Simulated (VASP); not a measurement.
Input of a VASP 6.6.1 run:

Contents of INCAR:

```
PREC = Accurate
ENCUT = 520
EDIFF = 1E-7
ISMEAR = 0
SIGMA = 0.1
LREAL = F
LASPH = T
NELM = 100
ALGO = Normal
ISIF = 2
LWAVE = F
LCHARG = F
GGA = PE
IVDW = 12
NBANDS = 17
```

The input KPOINTS:

```
Automatic mesh
0
Gamma
  6 6 6
```

The input POSCAR:

```
BeF
1.0
    1.3742713200      0.7934359200      4.7140447700
   -1.3742713200      0.7934359200      4.7140447700
    0.0000000000     -1.5868718400      4.7140447700
Be F
2 2
Direct
    0.3719375000      0.3719375000      0.3719375000
    0.6280625000      0.6280625000      0.6280625000
    0.7473794600      0.7473794600      0.7473794600
    0.2526205400      0.2526205400      0.2526205400
```

Potentials or basis: VASP PAW PBE potentials, release 64 (Be, F).

Run with:

```console
$ cat potpaw_PBE.64/Be/POTCAR potpaw_PBE.64/F/POTCAR > POTCAR
$ mpirun -np 1 vasp_std > vasp.out
```

(1) Estimate the largest force.

(2) What does it give for the pressure?

(3) What does it give for the dispersion energy per atom?

## Answers

(1) 6.093 eV/Å.

(2) 51.7 GPa.

(3) -0.168 eV.

Caveat: the k mesh is coarse (spacing up to 0.45 Å⁻¹), so the values aren't converged; the pressure on the cell as given is tens of GPa; forces of over 1 eV/Å show positions far from the minimum, so gaps and moduli don't describe the material at rest.

Timing: the PBE+D3(BJ) single point behind this (4 atoms in its input) took 83 s of wall time on one MPI rank of AMD EPYC 7R43 (Zen 3). The host was shared with other jobs.
